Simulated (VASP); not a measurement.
Given:

```
CELL_PARAMETERS angstrom
      4.98152     0.00000     0.00000
     -2.49076     4.31413     0.00000
      0.00000     0.00000     3.28710
ATOMIC_POSITIONS crystal
  Ce 0.00000 0.00000 0.00000
  Hg 0.33333 0.66667 0.50000
  Hg 0.66667 0.33333 0.50000
```

Level of theory: PBEsol GGA, VASP's PBE PAW potentials (set 64) (plane waves; VASP 6.6.1). Run with 400 eV cut-off, 8×8×10 Γ-centred mesh, tetrahedra with Blöchl corrections, potentials Ce Hg.

The run has a spin-polarised start and ends ferromagnetic, with 1.23 μB per cell; other magnetic orders weren't tried in this one-Ce cell. No Hubbard U is applied to Ce 4f.  Unless said otherwise, spin-orbit coupling is left out, though it shifts the bands of the heavy elements here.

Problem. Tabulate the total density of states below the Fermi level (states/eV per cell) against energy (eV; zero at the valence-band maximum or, without a gap, the Fermi level).

Solution. 
```
E (eV) | DOS (states/eV)
    -9.98 |  0.00
    -9.81 |  0.00
    -9.64 |  0.00
    -9.48 |  0.00
    -9.31 |  0.00
    -9.14 |  0.00
    -8.97 |  0.00
    -8.88 |  0.00
    -8.71 |  0.09
    -8.54 | ### 1.54
    -8.38 | #################### 10.8
    -8.21 | ################## 9.64
    -8.04 | ############################## 15.9
    -7.87 | ############### 7.97
    -7.70 | ################# 9.25
    -7.53 | ################ 8.53
    -7.36 | ##################### 10.9
    -7.19 | ######### 4.92
    -7.02 | ############################# 15.4
    -6.85 | #################### 10.7
    -6.77 | ######################## 12.7
    -6.60 | ########## 5.08
    -6.43 | ####### 3.73
    -6.26 | #### 2.17
    -6.09 | # 0.64
    -5.92 | # 0.73
    -5.75 | ## 0.90
    -5.58 | ## 0.91
    -5.42 | ## 0.87
    -5.25 | ## 0.91
    -5.08 | ## 0.92
    -4.91 | ## 1.32
    -4.74 | ### 1.42
    -4.66 | ### 1.50
    -4.49 | ### 1.55
    -4.32 | ## 1.11
    -4.15 | # 0.72
    -3.98 | # 0.73
    -3.81 | # 0.72
    -3.64 | # 0.70
    -3.47 | # 0.67
    -3.30 | # 0.63
    -3.13 | # 0.58
    -2.96 | # 0.53
    -2.79 | # 0.51
    -2.62 | # 0.50
    -2.46 | # 0.51
    -2.37 | # 0.52
    -2.20 | # 0.51
    -2.03 | # 0.44
    -1.86 | # 0.43
    -1.70 | # 0.57
    -1.53 | ## 1.08
    -1.36 | #### 2.05
    -1.19 | ###### 2.97
    -1.02 | ###### 2.93
    -0.85 | #### 2.06
    -0.68 | ### 1.69
    -0.51 | #### 1.95
    -0.34 | #### 2.30
    -0.26 | ##### 2.63
    -0.09 | ######### 4.54
```
The table stops at the Fermi level because the run's 22 bands hold only some of the empty states, Ce 4f among them.
Within 2 eV below the Fermi level the largest weight inside VASP's projection spheres is Ce f, then Hg p. Semilocal functionals such as PBEsol tend to delocalise 4f electrons, so the place of the Ce 4f states near the Fermi level is the functional's and may not match photoemission.

The structure comes from a computed database's CeHg2 entry (P6/mmm); how it stands against other phases isn't given here. It was relaxed first, which changed the volume by -6 %.
